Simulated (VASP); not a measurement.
# BaFeO3 (P6_3/mmc) in VASP: relaxation of cell and atoms with PBE

Aim: the relaxation of cell and atoms of BaFeO3 with PBE.

Program: VASP 6.6.1. These are calculated values, not measurements. Logs are shortened: lines on timing, memory, paths and dates and some standing lists are left out, and cuts for length are marked.

## 1. The crystal as given

The structure is hexagonal, space group P6_3/mmc (No. 194). Conventional cell: a = 5.739 Å, b = 5.739 Å, c = 4.822 Å, α = 90.00°, β = 90.00°, γ = 120.00°. Around Ba (site symmetry -6m2) lie 12 O at 2.88 to 3.04 Å. Fe (site symmetry -3m) has 6 O at 1.90 Å as nearest neighbours. O (site symmetry mm2) has 2 Fe at 1.90 Å as nearest neighbours.

The cell was built by a generator and needn't be a form met in nature.

## 2. Relaxation of cell and atoms, PBE, collinear spin, antiferromagnetic start

File INCAR:

```
PREC = Accurate ; ENCUT = 520
EDIFF = 1E-6 ; ISMEAR = 0
SIGMA = 0.1 ; LREAL = False
LASPH = True ; NELM = 120
ALGO = Normal ; ISIF = 3
LWAVE = False ; LCHARG = False
ISPIN = 2 ; MAGMOM = 0 0 3 -3 0 0 0 0 0 0
LORBIT = 11 ; LMAXMIX = 4
GGA = PE ; IBRION = 2
NSW = 70 ; EDIFFG = -0.01
KPAR = 4
```

File KPOINTS:

```
Automatic mesh
0
Gamma
  6 6 6
```

File POSCAR:

```
BaFeO3
1.0
    5.7394610000      0.0000000000      0.0000000000
   -2.8697300000      4.9705190000      0.0000000000
    0.0000000000      0.0000000000      4.8220700000
Ba Fe O
2 2 6
Direct
    0.6666670000      0.3333330000      0.7500000000
    0.3333330000      0.6666670000      0.2500000000
    0.0000000000      0.0000000000      0.0000000000
    0.0000000000      0.0000000000      0.5000000000
    0.8523050000      0.1476950000      0.2500000000
    0.1476950000      0.8523050000      0.7500000000
    0.8523050000      0.7046110000      0.2500000000
    0.1476950000      0.2953890000      0.7500000000
    0.2953890000      0.1476950000      0.2500000000
    0.7046110000      0.8523050000      0.7500000000
```

Potentials or basis: VASP PAW PBE potentials, release 64 (Ba_sv, Fe, O).

On the command line:

```sh
cat potpaw_PBE.64/Ba_sv/POTCAR potpaw_PBE.64/Fe/POTCAR potpaw_PBE.64/O/POTCAR > POTCAR
mpirun -np 4 vasp_std > vasp.out
```

OUTCAR:

```text
PREC = Accurate
   ENCUT = 520
   EDIFF = 1E-6
   ISMEAR = 0
   LREAL = False
   LASPH = True
   NELM = 120
   ISIF = 3
   ISPIN = 2
   LORBIT = 11
   GGA = PE
   IBRION = 2
   NSW = 70
   EDIFFG = -0.01

 ion  position               nearest neighbor table
   1  0.667  0.333  0.750-  10 2.88  10 2.88   8 2.88   8 2.88   6 2.88   6 2.88   5 3.04   5 3.04
                             7 3.04   7 3.04   9 3.04   9 3.04   3 3.53   4 3.53   3 3.53   4 3.53
   2  0.333  0.667  0.250-   9 2.88   9 2.88   7 2.88   7 2.88   5 2.88   5 2.88   6 3.04   6 3.04
                             8 3.04   8 3.04  10 3.04  10 3.04   3 3.53   4 3.53   3 3.53   4 3.53
   3  0.000  0.000  0.000-   7 1.90   8 1.90   9 1.90  10 1.90   5 1.90   6 1.90   4 2.41   4 2.41
                             1 3.53   2 3.53   2 3.53   1 3.53   1 3.53   2 3.53
   4  0.000  0.000  0.500-   7 1.90   8 1.90   9 1.90  10 1.90   5 1.90   6 1.90   3 2.41   3 2.41
                             1 3.53   2 3.53   2 3.53   1 3.53   1 3.53   2 3.53
   5  0.852  0.148  0.250-   3 1.90   4 1.90   2 2.88   2 2.88   1 3.04   1 3.04
   6  0.148  0.852  0.750-   3 1.90   4 1.90   1 2.88   1 2.88   2 3.04   2 3.04
   7  0.852  0.705  0.250-   3 1.90   4 1.90   2 2.88   2 2.88   1 3.04   1 3.04
   8  0.148  0.295  0.750-   3 1.90   4 1.90   1 2.88   1 2.88   2 3.04   2 3.04
   9  0.295  0.148  0.250-   3 1.90   4 1.90   2 2.88   2 2.88   1 3.04   1 3.04
  10  0.705  0.852  0.750-   3 1.90   4 1.90   1 2.88   1 2.88   2 3.04   2 3.04

  LATTYP: Found a hexagonal cell.
 ALAT       =     5.7394610000
 C/A-ratio  =     0.8401607747

  Lattice vectors:

 A1 = (   5.7394610000,   0.0000000000,   0.0000000000)
 A2 = (  -2.8697300000,   4.9705190000,   0.0000000000)
 A3 = (   0.0000000000,   0.0000000000,   4.8220700000)

Analysis of symmetry for initial positions (statically):
=====================================================================
 Subroutine PRICEL returns:
 Original cell was already a primitive cell.

 Routine SETGRP: Setting up the symmetry group for a
 hexagonal supercell.

 Subroutine GETGRP returns: Found 24 space group operations
 (whereof 12 operations were pure point group operations)
 out of a pool of 24 trial point group operations.

The static configuration has the point symmetry D_3d.
 The point group associated with its full space group is D_6h.

Analysis of symmetry for dynamics (positions and initial velocities):
=====================================================================
 Subroutine PRICEL returns:
 Original cell was already a primitive cell.

 Routine SETGRP: Setting up the symmetry group for a
 hexagonal supercell.

 Subroutine GETGRP returns: Found 24 space group operations
 (whereof 12 operations were pure point group operations)
 out of a pool of 24 trial point group operations.

The dynamic configuration has the point symmetry D_3d.
 The point group associated with its full space group is D_6h.

Analysis of structural, dynamic, and magnetic symmetry:
=====================================================================
 Subroutine PRICEL returns:
 Original cell was already a primitive cell.

 Routine SETGRP: Setting up the symmetry group for a
 hexagonal supercell.

 Subroutine GETGRP returns: Found 24 space group operations
 (whereof 12 operations were pure point group operations)
 out of a pool of 24 trial point group operations.

The overall configuration has the point symmetry D_3d.
 The point group associated with its full space group is D_6h.

 Subroutine INISYM returns: Found 24 space group operations
 (whereof 12 operations are pure point group operations),
 and found     1 'primitive' translations

----------------------------------------------------------------------------------------

                                     Primitive cell

  volume of cell :     137.5645

  direct lattice vectors                    reciprocal lattice vectors
     5.739461000  0.000000000  0.000000000     0.174232389  0.100593100  0.000000000
    -2.869730000  4.970519000  0.000000000     0.000000000  0.201186234  0.000000000
     0.000000000  0.000000000  4.822070000     0.000000000  0.000000000  0.207379818

  length of vectors
     5.739461000  5.739460724  4.822070000     0.201186225  0.201186234  0.207379818

  position of ions in fractional coordinates (direct lattice)
     0.666667000  0.333333000  0.750000000
     0.333333000  0.666667000  0.250000000
     0.000000000  0.000000000  0.000000000
     0.000000000  0.000000000  0.500000000
     0.852305000  0.147695000  0.250000000
[... 82 lines left out ...]
   ISTART =      0    job   : 0-new  1-cont  2-samecut
   ICHARG =      2    charge: 1-file 2-atom 10-const
   ISPIN  =      2    spin polarized calculation?
   LNONCOLLINEAR =      F non collinear calculations
   LSORBIT =      F    spin-orbit coupling
   LASPH  =      T    aspherical Exc in radial PAW
   ENCUT  =  520.0 eV  38.22 Ry    6.18 a.u.  10.67 10.67  8.97*2*pi/ulx,y,z
   NELM   =    120;   NELMIN=  2; NELMDL= -5     # of ELM steps
   EDIFF  = 0.1E-05   stopping-criterion for ELM
   LREAL  =      F    real-space projection
   EDIFFG = -.1E-01   stopping-criterion for IOM
   NSW    =     70    number of steps for IOM
   IBRION =      2    ionic relax: 0-MD 1-quasi-New 2-CG
   NFREE  =      1    steps in history (QN), initial steepest desc. (CG)
   ISIF   =      3    stress and relaxation
   ISYM   =      2    0-nonsym 1-usesym 2-fastsym
   POTIM  = 0.5000    time-step for ionic-motion
   TEBEG  =    0.0;   TEEND  =   0.0 temperature during run
   PSTRESS=    0.0 pullay stress
   NELECT =      72.0000    total number of electrons
   NUPDOWN=      -1.0000    fix difference up-down
   EMIN   =  10.00;   EMAX   =-10.00  energy-range for DOS
   EFERMI =   0.00;   METHOD = LEGACY
   ISMEAR =     0;   SIGMA  =   0.10  broadening in eV -4-tet -1-fermi 0-gaus
   EFERMI_NEDOS =   21; number of points for ismear=-14 and -15
   IALGO  =     38    algorithm
   IMIX   =      4    mixing-type and parameters
     AMIX     =   0.40;   BMIX     =  1.00
     AMIX_MAG =   1.60;   BMIX_MAG =  1.00
  volume/ion in A,a.u.               =      13.76        92.83
  Fermi-wavevector in a.u.,A,eV,Ry     =   1.319320  2.493154 23.682379  1.740606
  Thomas-Fermi vector in A             =   2.449227
   LORBIT       =     11    0 simple, 1 ext, 2 COOP (PROOUT), +10 PAW based schemes
   GGA     = PE    functional components
   LHFCALC =     F    Hartree Fock is set to
   AEXX    =    0.0000 exact exchange contribution
   IVDW    =     0    specifies the selected vdW correction
   LEPSILON=     F    determine dielectric tensor
   LRPA    =     F    only Hartree local field effects (RPA)
 conjugate gradient relaxation of ions
 spin polarized calculation
 Gauss-broadening in eV      SIGMA  =   0.10
  energy-cutoff  :      520.00
  volume of cell :      137.56
 maximum number of plane-waves:      3724
 NGX is ok and might be reduce to    48
   NGX = 21   NGY = 21   NGZ = 17

--------------------------------------- Ionic step        1  -------------------------------------------

 number of electron      71.9999980 magnetization       0.0000000

 number of electron      71.9999980 magnetization      -0.0000000

 Free energy of the ion-electron system (eV)
  ---------------------------------------------------
  ext. energy  EPLUGINS =         0.00000000
  ---------------------------------------------------
  free energy    TOTEN  =       -69.57688043 eV

  energy without entropy =      -69.50381511  energy(sigma->0) =      -69.54034777

------------------------ aborting loop because EDIFF is reached ----------------------------------------

  FORCE on cell =-STRESS in cart. coord.  units (eV):
  Direction    XX          YY          ZZ          XY          YZ          ZX
  --------------------------------------------------------------------------------------
  -------------------------------------------------------------------------------------
  Total        0.3009568      0.3009568     -1.0491820      0.0000000     -0.0000000      0.0000000
  in kB        3.5051647      3.5051647    -12.2195456      0.0000004     -0.0000000      0.0000000
  external PRESSURE =      -1.7364054 kB  Pullay stress =       0.0000000 kB
[... 117 lines left out ...]
  FREE ENERGIE OF THE ION-ELECTRON SYSTEM (eV)
  ---------------------------------------------------
  free  energy   TOTEN  =       -69.5836136925 eV

  energy  without entropy=      -69.5093298499  energy(sigma->0) =      -69.54647177

[... ionic steps 4 to 7 ...]

--------------------------------------- Ionic step        8  -------------------------------------------

 number of electron      71.9999996 magnetization       0.0000000

 number of electron      71.9999996 magnetization      -0.0000000
[... 89 lines left out ...]
 number of electron      71.9999996 magnetization      -0.0000000

 number of electron      71.9999996 magnetization       0.0000000

 Free energy of the ion-electron system (eV)
  ---------------------------------------------------
  ext. energy  EPLUGINS =         0.00000000
  ---------------------------------------------------
  free energy    TOTEN  =       -69.58425796 eV

  energy without entropy =      -69.51025622  energy(sigma->0) =      -69.54725709

 E-fermi :   3.5036     XC(G=0): -10.6367

 val. band max:        3.4980672183   @ k =   0.1667   0.1667   0.5000
 cond. band min:       3.5039118290   @ k =   0.3333   0.3333   0.1667
 fundamental gap:      0.0058446108
 Fermi energy:         3.5035915687

 spin component 1

 k-point     1 :       0.0000    0.0000    0.0000
  band No.  band energies     occupation
      1     -23.2498      1.00000
      2     -23.0869      1.00000
      3     -15.6163      1.00000
      4     -14.4424      1.00000
      5     -14.3149      1.00000
      6     -14.3149      1.00000
[... 1093 lines left out ...]
     42       5.4954      0.00000
     43       8.7053      0.00000

 [... further k-points ...]

 spin component 2

 k-point     1 :       0.0000    0.0000    0.0000
  band No.  band energies     occupation
      1     -23.2498      1.00000
      2     -23.0869      1.00000
      3     -15.6163      1.00000
      4     -14.4424      1.00000
      5     -14.3149      1.00000
      6     -14.3149      1.00000
[... 1132 lines left out ...]
  FREE ENERGIE OF THE ION-ELECTRON SYSTEM (eV)
  ---------------------------------------------------
  free  energy   TOTEN  =       -69.5842579576 eV

  energy  without entropy=      -69.5102562238  energy(sigma->0) =      -69.54725709

 reached required accuracy - stopping structural energy minimisation

 total charge

# of ion       s       p       d       tot
------------------------------------------
    1        1.998   5.631   0.231   7.859
    2        1.998   5.631   0.231   7.859
    3        0.469   0.796   6.222   7.488
    4        0.469   0.796   6.222   7.488
    5        1.572   3.397   0.000   4.969
    6        1.572   3.397   0.000   4.969
    7        1.572   3.397   0.000   4.969
    8        1.572   3.397   0.000   4.969
    9        1.572   3.397   0.000   4.969
   10        1.572   3.397   0.000   4.969
--------------------------------------------------
tot         14.363  33.237  12.907  60.506

 magnetization (x)

# of ion       s       p       d       tot
------------------------------------------
    1        0.000   0.000   0.000   0.000
    2        0.000   0.000   0.000   0.000
    3        0.005   0.008   1.437   1.450
    4       -0.005  -0.008  -1.437  -1.450
    5        0.000   0.000   0.000   0.000
    6        0.000   0.000   0.000   0.000
    7        0.000   0.000   0.000   0.000
    8        0.000   0.000   0.000   0.000
    9        0.000   0.000   0.000   0.000
   10        0.000   0.000   0.000   0.000
--------------------------------------------------
tot          0.000   0.000   0.000   0.000
```

Wall time 7.2 min (4 MPI ranks of AMD EPYC 9R45 (Zen 5), shared host); peak memory 0.49 GiB.

Results:

- Free energy: -69.5843 eV
- Relaxed volume: 13.67 Å³/atom
- Relaxed cell: a = 5.744 Å, b = 5.744 Å, c = 4.784 Å, α = 90.00°, β = 90.00°, γ = 120.00°
- Space group after relaxing (to 0.05 Å): P6_3/mmc (No. 194)
- Energy gained by relaxing: 0.7 meV/atom
- Ionic steps: 10
- Pressure after relaxing: 0.0 GPa
- Largest force after relaxing: 0.006 eV/Å
- Band gap on the k mesh: none (metal or under the smearing width)
- Net moment: 0.00 μB per cell
- Site moments: Ba +0.00; Fe +1.45, -1.45; O +0.00 μB
- Valence electrons inside the program's atomic spheres: Ba 7.86; Fe 7.49; O 4.97

Forces in eV/Å, atoms in the order of the input:
```
Ba   0.000  0.000  0.000
Ba   0.000  0.000  0.000
Fe   0.000  0.000  0.000
Fe   0.000  0.000  0.000
O   -0.006  0.003  0.000
O    0.006 -0.003  0.000
O    0.000 -0.006  0.000
O    0.000  0.006  0.000
O    0.006  0.003  0.000
O   -0.006 -0.003  0.000
```

The path:
```
step  energy change (eV)  largest force (eV/Å)  pressure (GPa)  volume (Å³)
   1              0.0000                0.1253           -0.17       137.56
   2             -0.0065                0.0034           -0.38       137.27
   3             -0.0067                0.0257           -0.43       137.19
   4             -0.0068                0.0488            0.37       136.37
   5             -0.0073                0.0126           -0.02       136.77
   6             -0.0073                0.0129           -0.07       136.76
   7             -0.0072                0.0310            0.18       136.56
   8             -0.0073                0.0160            0.04       136.73
   9             -0.0073                0.0144            0.01       136.75
  10             -0.0074                0.0064            0.00       136.67
```

Final structure:
```cif
data_structure
_symmetry_space_group_name_H-M 'P 1'
_symmetry_Int_Tables_number 1
_cell_length_a 5.7436
_cell_length_b 5.7436
_cell_length_c 4.7838
_cell_angle_alpha 90.000
_cell_angle_beta 90.000
_cell_angle_gamma 120.000
_cell_volume 136.67
loop_
_atom_site_label
_atom_site_type_symbol
_atom_site_fract_x
_atom_site_fract_y
_atom_site_fract_z
_atom_site_occupancy
Ba1 Ba 0.66667 0.33333 0.75000 1
Ba2 Ba 0.33333 0.66667 0.25000 1
Fe1 Fe 0.00000 0.00000 0.00000 1
Fe2 Fe 0.00000 0.00000 0.50000 1
O1 O 0.85149 0.14851 0.25000 1
O2 O 0.14851 0.85149 0.75000 1
O3 O 0.85149 0.70298 0.25000 1
O4 O 0.14851 0.29702 0.75000 1
O5 O 0.29702 0.14851 0.25000 1
O6 O 0.70298 0.85149 0.75000 1
```

Levels at points of the mesh, in eV from the Fermi level:
Spin up:
| k point | band 34 | band 35 | band 36 | band 37 | band 38 | band 39 |
| --- | --- | --- | --- | --- | --- | --- |
| (0.00, 0.00, 0.00) | -1.65 | -1.37 | 0.07 | 0.07 | 0.27 | 1.34 |
| (0.50, 0.00, 0.00) | -1.71 | -1.61 | -0.10 | 0.15 | 0.28 | 1.34 |
| (0.00, 0.00, 0.50) | -1.03 | -1.03 | -0.02 | 0.02 | 0.02 | 1.36 |
| (0.50, 0.00, 0.50) | -1.26 | -1.05 | -0.16 | 0.05 | 0.15 | 1.15 |
Spin down:
| k point | band 33 | band 34 | band 35 | band 36 | band 37 | band 38 | band 39 | band 40 |
| --- | --- | --- | --- | --- | --- | --- | --- | --- |
| (0.00, 0.00, 0.00) | -1.65 | -1.65 | -1.37 | 0.07 | 0.07 | 0.27 | 1.34 | 1.34 |
| (0.50, 0.00, 0.00) | -1.73 | -1.71 | -1.61 | -0.10 | 0.15 | 0.28 | 1.34 | 1.55 |
| (0.00, 0.00, 0.50) | -1.56 | -1.03 | -1.03 | -0.02 | 0.02 | 0.02 | 1.36 | 1.36 |
| (0.50, 0.00, 0.50) | -1.50 | -1.26 | -1.05 | -0.16 | 0.05 | 0.15 | 1.15 | 1.37 |

Caveat: semilocal functionals often make such compounds metallic where correlation or magnetic order opens a gap, which also shifts bond lengths. With open d or f shells a metallic result of PBE can be an artefact of self-interaction; +U or a hybrid may open a gap.
